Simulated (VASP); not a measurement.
All values below come from RPBE GGA, VASP's PBE PAW potentials (set 64) (plane waves; VASP).

A VASP calculation is set up with these files.

KPOINTS:
```
k-points along high-symmetry lines
15
Line-mode
Reciprocal
  0.000000   0.000000   0.000000 ! GAMMA
  0.500000   0.000000   0.500000 ! X

  0.500000   0.000000   0.500000 ! X
  0.625000   0.250000   0.625000 ! U

  0.375000   0.375000   0.750000 ! K
  0.000000   0.000000   0.000000 ! GAMMA

  0.000000   0.000000   0.000000 ! GAMMA
  0.500000   0.500000   0.500000 ! L

  0.500000   0.500000   0.500000 ! L
  0.500000   0.250000   0.750000 ! W

  0.500000   0.250000   0.750000 ! W
  0.500000   0.000000   0.500000 ! X
```

POSCAR:
```
HfC
1
    0.0000000000     2.3367226547     2.3367226547
    2.3367226547     0.0000000000     2.3367226547
    2.3367226547     2.3367226547     0.0000000000
Hf C
1 1
Direct
  0.0000000000   0.0000000000   0.0000000000
  0.5000000000   0.5000000000   0.5000000000
```

**INCAR**
```
# general
SYSTEM  = HfC
PREC    = Accurate
ENCUT   = 520   # plane-wave cut-off (eV)
LREAL   = .False.   # projection in real space or not
LASPH   = .True.
ICHARG  = 11

# electronic loop
EDIFF   = 1E-7   # SCF stop (eV)
NELM    = 100
ALGO    = Normal   # blocked Davidson
LMAXMIX = 6

# smearing
ISMEAR  = 0   # Gaussian
SIGMA   = 0.05   # width (eV)

# functional
GGA     = RP

# output
LWAVE   = .False.
LCHARG  = .False.
LORBIT  = 11   # lm-projected
```

POTCAR, in this order: Hf_pv C (PBE.64 set). Program: vasp_std. Read from the step before: CHGCAR.

The run wrote:

File OUTCAR:
```
 ion  position               nearest neighbor table
   1  0.000  0.000  0.000-   2 2.34   2 2.34   2 2.34   2 2.34   2 2.34   2 2.34
   2  0.500  0.500  0.500-   1 2.34   1 2.34   1 2.34   1 2.34   1 2.34   1 2.34
  LATTYP: Found a face centered cubic cell.
 ALAT       =     4.6734453094
 Subroutine PRICEL returns:
 Original cell was already a primitive cell.
 Subroutine GETGRP returns: Found 48 space group operations
The static configuration has the point symmetry O_h .
The dynamic configuration has the point symmetry O_h .
 Subroutine INISYM returns: Found 48 space group operations
   k-points           NKPTS =     90   k-points in BZ     NKDIM =     90   number of bands    NBANDS=     11
   number of dos      NEDOS =    301   number of ions     NIONS =      2
   total plane-waves  NPLWV =  21952
   dimension x,y,z NGX =    28 NGY =   28 NGZ =   28
   dimension x,y,z NGXF=    56 NGYF=   56 NGZF=   56
   ions per type =               1   1
   PREC   = accura    normal or accurate (medium, high low for compatibility)
   ISTART =      0    job   : 0-new  1-cont  2-samecut
   ICHARG =     11    charge: 1-file 2-atom 10-const
   ISPIN  =      1    spin polarized calculation?
   LNONCOLLINEAR =      F non collinear calculations
   LSORBIT =      F    spin-orbit coupling
   INIWAV =      1    electr: 0-lowe 1-rand  2-diag
   ENCUT  =  520.0 eV  38.22 Ry    6.18 a.u.   6.14  6.14  6.14*2*pi/ulx,y,z
...
```

File OSZICAR:
```
       N       E                     dE             d eps       ncg     rms          rms(c)
DAV:   1     0.259056497048E+02    0.25906E+02   -0.78739E+03  1980   0.121E+03
DAV:   2    -0.155210660296E+02   -0.41427E+02   -0.39113E+02  2522   0.212E+02
DAV:   3    -0.171741000603E+02   -0.16530E+01   -0.15598E+01  2661   0.299E+01
DAV:   4    -0.171979589436E+02   -0.23859E-01   -0.23786E-01  2380   0.328E+00
DAV:   5    -0.171984138166E+02   -0.45487E-03   -0.45479E-03  2654   0.360E-01
DAV:   6    -0.171984278072E+02   -0.13991E-04   -0.13990E-04  2526   0.406E-02
DAV:   7    -0.171984280408E+02   -0.23360E-06   -0.23470E-06  2586   0.516E-03
DAV:   8    -0.171984280503E+02   -0.95274E-08   -0.88210E-08  1845   0.865E-04
   1 F= -.17198428E+02 E0= -.17198100E+02  d E =-.655277E-03
```

**OUTCAR**
```
 val. band max:        6.2600933367   @ k =   0.5625   0.1250   0.5625

 cond. band min:       6.3328788659   @ k =   0.0714   0.0714   0.0714



 k-point     1 :       0.0000    0.0000    0.0000
  band No.  band energies     occupation
      1     -23.7392      2.00000
      2     -23.7392      2.00000
      3     -23.7392      2.00000
      4      -6.3311      2.00000
      5       6.9383      0.00000
      6       6.9383      0.00000
      7       6.9383      0.00000
      8       7.3649      0.00000
      9       7.3649      0.00000
     10       7.3649      0.00000
     11       9.3040      0.00000

 k-point     2 :       0.0357    0.0000    0.0357
  band No.  band energies     occupation
      1     -23.7472      2.00000
      2     -23.7420      2.00000
      3     -23.7420      2.00000
      4      -6.2894      2.00000
      5       6.5305      0.00000
      6       6.6807      0.00000
      7       6.6807      0.00000
      8       7.3022      0.00000
      9       7.6834      0.00000
     10       7.6834      0.00000
     11       9.3233      0.00000

 k-point     3 :       0.0714    0.0000    0.0714
  band No.  band energies     occupation
      1     -23.7706      2.00000
      2     -23.7501      2.00000
      3     -23.7501      2.00000
      4      -6.1668      2.00000
      5       5.7207      2.00000
      6       6.3446      0.08482
      7       6.3446      0.08482
      8       7.1244      0.00000
      9       8.1995      0.00000
     10       8.1995      0.00000
     11       9.3809      0.00000

 k-point     4 :       0.1071    0.0000    0.1071
  band No.  band energies     occupation
      1     -23.8077      2.00000
      2     -23.7631      2.00000
      3     -23.7631      2.00000
      4      -5.9715      2.00000
      5       4.8568      2.00000
      6       6.0597      2.00000
      7       6.0597      2.00000
      8       6.8581      0.00000
      9       8.7761      0.00000
     10       8.7761      0.00000
...
```

The density is held fixed in this step, so its total energy and stress have no physical meaning. Unless said otherwise, spin-orbit coupling is left out, though it shifts the bands of the heavy elements here.

The compound is HfC in the rock salt structure. It is a metal at this level: band 5 is empty at Γ and filled further along the path, so the printed "val. band max" and "cond. band min" don't bound a gap. The occupations come from the k-points of the path, not from a uniform mesh. It was relaxed first.
